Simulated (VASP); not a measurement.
```yaml
crystal:
  lattice:
    - [3.62122, 0.00000, 0.00000]
    - [-1.81061, 3.13607, 0.00000]
    - [0.00000, 0.00000, 11.65131]
  atoms:
    - { symbol: Y, position: [0.00247, 0.98578, 0.00691] }
    - { symbol: Y, position: [0.01651, 0.01023, 0.50118] }
    - { symbol: Y, position: [0.32926, 0.65056, 0.23634] }
    - { symbol: Y, position: [0.65177, 0.35342, 0.75557] }
```

These are PBE GGA, VASP's PBE PAW potentials (set 64) (plane waves; VASP) values and carry that method's errors. Run with 300 eV cut-off, 6×6×2 Γ-centred mesh, Fermi-Dirac smearing of 0.10 eV, potentials Y_sv.

**Question.** What does the run give for the energy per atom (σ→0), largest force, band gap (on the k-mesh) with the smallest direct gap where there is one?

**Answer.** 
```
Item                                                        Result
------------------------  ----------------------------------------
band gap (on the k-mesh)  none (metal, semimetal or under 0.01 eV)
energy per atom (σ→0)                       -617.7 kJ/mol of atoms
largest force                                      0.02867 Ry/bohr
```

The absolute energy has meaning only against runs of the same code, potentials and settings.

The structure was generated: Y was put into an ordered model structure, which need not be its known phase. The cell was not relaxed at this level, atoms are displaced from their ideal sites. The k-mesh is coarse (spacing up to 0.33 per Å, 2π included), so the numbers may not be converged in it.
